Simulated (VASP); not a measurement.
Collinear spin orders of FeO (rock salt, AFM-II order), each at the geometry relaxed in the ferromagnetic state (one order's cell is shown).

Here is the system:

```xyz
4
Lattice="4.2895 2.1314 2.1314 2.1314 4.2895 2.1314 2.1314 2.1314 4.2895" Properties=species:S:1:pos:R:3 pbc="T T T"
Fe     0.0000     0.0000     0.0000
Fe     4.2762     4.2762     4.2762
O      2.1381     2.1381     2.1381
O      6.4142     6.4142     6.4142
```
Starting moments (μB, in the order of the record's atoms Fe Fe O O): 3.9 3.9 0.0 0.0.

Computed with PBE GGA + U (Dudarev), VASP's PBE PAW potentials (set 64) (plane waves; VASP). Run with 520 eV cut-off, 12×12×12 Γ-centred mesh, Gaussian smearing of 0.050 eV, potentials Fe O, U − J: Fe 5.30 eV.

Problem. Which of these orders lies lowest, and by how much: ferromagnetic; moments of sites 2 reversed?

Solution. The order «moments of sites 2 reversed» lies lowest, by 45.2 meV/atom.
| order | energy over the lowest (meV/atom) | largest site moment (μB) |
|---|---|---|
| ferromagnetic | 45.2 | 3.87 |
| moments of sites 2 reversed | 0.0 | 3.78 |

The compound is FeO in the rock salt, AFM-II order structure. It was relaxed first.
